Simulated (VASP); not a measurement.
# AlH₂Br: constrained RPA: how the levels kept from screening move one pair's Coulomb integrals

AlH₂Br, molecule in box, 4 atoms in the cell. PBE, constrained RPA for the effective Coulomb interaction; PAW potentials Al_GW, Br_GW, H_GW (PBE set).

Room added around the molecule (Å): 8; Target states: HOMO and LUMO; Empty bands asked for: 338; Cutoff of the response function (eV): 80.

## Input

INCAR.step1:
```
SYSTEM = AlH2Br
ENCUT = 420
PREC = Accurate
ISMEAR = -1
SIGMA = 0.02
LASPH = .TRUE.
EDIFF = 1E-7
GGA = PE
ALGO = Normal
NELM = 150
LWAVE = .TRUE.
LCHARG = .FALSE.
```

INCAR.step2, as INCAR.step1 but for:
```
- NELM = 150
+ NELM = 40
+ NELMIN = 12
+ NBANDS = 344
+ LOPTICS = .TRUE.
```

INCAR.step3:
```
SYSTEM = AlH2Br
ENCUT = 420
PREC = Accurate
ISMEAR = -1
SIGMA = 0.02
LASPH = .TRUE.
GGA = PE
ALGO = CRPA
NBANDS = 344
ENCUTGW = 80
PRECFOCK = Fast
LOCALIZED_BASIS = BLOCH
LWAVE = .FALSE.
LCHARG = .FALSE.
NTARGET_STATES = 6 7
```

INCAR.step4, as INCAR.step3 but for:
```
+ NCRPA_BANDS = 6 7
```

INCAR.step5 to INCAR.step6 change the same tag again: NCRPA_BANDS = 5 6 7 8, 4 5 6 7 8 9.

KPOINTS:
```
k-points
0
Gamma
  1 1 1
```

POSCAR:
```
AlH2Br
1.0
   10.6000000000      0.0000000000      0.0000000000
    0.0000000000     10.6800000000      0.0000000000
    0.0000000000      0.0000000000      9.9300000000
Al Br H
1 1 2
Direct
    0.4499151000      0.5169803400      0.4773464200
    0.6228584900      0.5695365200      0.5971853000
    0.4109245300      0.3746488800      0.4744360600
    0.3771415100      0.6253511200      0.4028147000
```

Commands (each step's output is kept before the next begins):
```
cat potpaw_PBE.64/Al_GW/POTCAR potpaw_PBE.64/Br_GW/POTCAR potpaw_PBE.64/H_GW/POTCAR > POTCAR
cp INCAR.step1 INCAR
mpirun -np 4 vasp_std > vasp.out
cp INCAR.step2 INCAR
mpirun -np 4 vasp_std > vasp.out
cp INCAR.step3 INCAR
mpirun -np 4 vasp_std > vasp.out
rm WFULL*.tmp
cp INCAR.step4 INCAR
mpirun -np 4 vasp_std > vasp.out
rm WFULL*.tmp
cp INCAR.step5 INCAR
mpirun -np 4 vasp_std > vasp.out
rm WFULL*.tmp
cp INCAR.step6 INCAR
mpirun -np 4 vasp_std > vasp.out
```

## Result

- Smallest screened Coulomb mean in the table (eV): 6.28
- Largest (eV): 6.32

The same integrals with different levels kept from screening:

| Transitions left out of the screening | Number of target states | Screened Coulomb mean (eV) | Screened exchange between states (eV) | Bare exchange between states (eV) |
|---|---|---|---|---|
| nothing | 2 | 6.28 | 0.08 | 0.12 |
| HOMO and LUMO (bands 6 to 7) | 2 | 6.28 | 0.09 | 0.12 |
| HOMO-1 to LUMO+1 (bands 5 to 8) | 2 | 6.31 | 0.09 | 0.12 |
| HOMO-2 to LUMO+2 (bands 4 to 9) | 2 | 6.32 | 0.09 | 0.12 |

Target levels:

| Band | Energy (eV) | Occupation |
|---|---|---|
| 6 | -6.64 | 1.00 |
| 7 | -2.12 | 0.00 |

VASP 6.6.1 took 222 s on 4 cores (AMD EPYC 7R43 (Zen 3)), a shared host.
